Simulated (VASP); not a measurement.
Consider the following.

```
CELL_PARAMETERS angstrom
      4.84948     0.00000     0.00000
     -2.42474     4.19978     0.00000
      0.00000     0.00000    28.59682
ATOMIC_POSITIONS crystal
  Li 0.66667 0.33333 0.27500
  Li 0.33333 0.66667 0.30961
  Li 0.00000 0.00000 0.34423
  Li 0.66667 0.33333 0.37884
  Li 0.33333 0.66667 0.41346
  Li 0.00000 0.00000 0.44808
  Li 0.66667 0.33333 0.48269
  Li 0.33333 0.66667 0.51731
  Li 0.00000 0.00000 0.55192
  Li 0.66667 0.33333 0.58654
  Li 0.33333 0.66667 0.62116
  Li 0.00000 0.00000 0.65577
  Li 0.66667 0.33333 0.69039
  Li 0.33333 0.66667 0.72500
```

Method: PBE GGA, VASP's PBE PAW potentials (set 64) (plane waves; VASP 6.6.1). Numerical set-up: PREC = Normal, EDIFF = 1E-5, 450 eV cut-off, 7×7×1 Γ-centred mesh, first-order Methfessel-Paxton smearing of 0.10 eV, potentials Li_sv.

At this cut-off the stress carries a Pulay error, which pulls relaxed volumes low.

**Question.** The ions are relaxed. Predict the relaxed structure.

**Answer.** 
```
CELL_PARAMETERS angstrom
      4.84948     0.00000     0.00000
     -2.42474     4.19978     0.00000
      0.00000     0.00000    28.59682
ATOMIC_POSITIONS crystal
  Li 0.66667 0.33333 0.27261
  Li 0.33333 0.66667 0.31565
  Li 0.00000 0.00000 0.33888
  Li 0.66667 0.33333 0.37622
  Li 0.33333 0.66667 0.41672
  Li 0.00000 0.00000 0.44686
  Li 0.66667 0.33333 0.48136
  Li 0.33333 0.66667 0.51864
  Li 0.00000 0.00000 0.55314
  Li 0.66667 0.33333 0.58328
  Li 0.33333 0.66667 0.62378
  Li 0.00000 0.00000 0.66112
  Li 0.66667 0.33333 0.68435
  Li 0.33333 0.66667 0.72739
```

**Question.** How much energy does the relaxation gain?

**Answer.** The energy (σ→0) changes by -3.9 meV/atom, in 8 ionic steps.

```json
[
 {"step": "1", "E(σ→0) (eV)": "-25.2139", "max force (eV/Å)": "0.137", "pressure (GPa)": "-0.73", "volume (Å³)": "582.42"},
 {"step": "2", "E(σ→0) (eV)": "-25.2182", "max force (eV/Å)": "0.129", "pressure (GPa)": "-0.73", "volume (Å³)": "582.42"},
 {"step": "3", "E(σ→0) (eV)": "-25.2296", "max force (eV/Å)": "0.104", "pressure (GPa)": "-0.73", "volume (Å³)": "582.42"},
 {"step": "4", "E(σ→0) (eV)": "-25.2469", "max force (eV/Å)": "0.083", "pressure (GPa)": "-0.73", "volume (Å³)": "582.42"},
 {"step": "5", "E(σ→0) (eV)": "-25.2604", "max force (eV/Å)": "0.092", "pressure (GPa)": "-0.71", "volume (Å³)": "582.42"},
 {"step": "6", "E(σ→0) (eV)": "-25.2659", "max force (eV/Å)": "0.054", "pressure (GPa)": "-0.72", "volume (Å³)": "582.42"},
 {"step": "7", "E(σ→0) (eV)": "-25.2686", "max force (eV/Å)": "0.030", "pressure (GPa)": "-0.72", "volume (Å³)": "582.42"},
 {"step": "8", "E(σ→0) (eV)": "-25.2688", "max force (eV/Å)": "0.028", "pressure (GPa)": "-0.73", "volume (Å³)": "582.42"}
]
```

The cell is a thin slab with vacuum, built from Li (bcc): (111) face.
